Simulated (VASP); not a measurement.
Here is the system:

```yaml
crystal:
  lattice:
    - [6.22890, 0.00000, 0.00000]
    - [0.00000, 6.22890, 0.00000]
    - [0.00000, 0.00000, 6.22890]
  atoms:
    - { symbol: Cs, position: [0.00000, 0.00000, 0.00000] }
    - { symbol: Sn, position: [0.50000, 0.50000, 0.50000] }
    - { symbol: I, position: [0.50000, 0.00000, 0.50000] }
    - { symbol: I, position: [0.00000, 0.50000, 0.50000] }
    - { symbol: I, position: [0.50000, 0.50000, 0.00000] }
```

All values below come from optB88-vdW, VASP's PBE PAW potentials (set 64) (plane waves; VASP 6.6.1). Run with 520 eV cut-off, 4×4×4 Γ-centred mesh, tetrahedra with Blöchl corrections, potentials Cs_sv Sn_d I.

Unless said otherwise, spin-orbit coupling is left out, though it shifts the bands of the heavy elements here.

### Question
Tabulate the total density of states (states/eV per cell) against energy (eV; zero at the valence-band maximum or, without a gap, the Fermi level).

### Answer

```
E (eV) | DOS (states/eV)
    -9.97 |  0.00
    -9.56 |  0.00
    -9.26 |  0.00
    -8.85 |  0.00
    -8.55 |  0.00
    -8.14 | # 0.34
    -7.84 | ### 1.43
    -7.43 | ##### 2.21
    -7.13 | ### 1.36
    -6.72 | # 0.25
    -6.42 |  0.03
    -6.02 |  0.00
    -5.71 |  0.00
    -5.31 |  0.00
    -5.00 |  0.00
    -4.60 |  0.00
    -4.29 | ######## 3.23
    -3.89 | ####### 2.90
    -3.59 | ######### 4.01
    -3.18 | ############## 6.04
    -2.88 | ####### 2.92
    -2.47 | ####################### 9.92
    -2.17 | ############################## 12.7
    -1.76 | ############## 5.74
    -1.46 | ##### 2.15
    -1.05 | ### 1.07
    -0.75 | # 0.43
    -0.35 |  0.06
    -0.04 |  0.00
     0.36 |  0.00
     0.67 | # 0.50
     1.07 | ### 1.35
     1.38 | ### 1.41
     1.78 | ### 1.37
     2.08 | ### 1.36
     2.49 | ###### 2.38
     2.79 | ######### 3.64
     3.20 | ###### 2.33
     3.50 | ######## 3.19
     3.91 | ######## 3.41
```
Within 2 eV below the valence-band maximum the largest weight inside VASP's projection spheres is I p.

The compound is CsSnI3 in the cubic perovskite structure, the ideal cubic form; the compound distorts at low or room temperature. It was relaxed first.
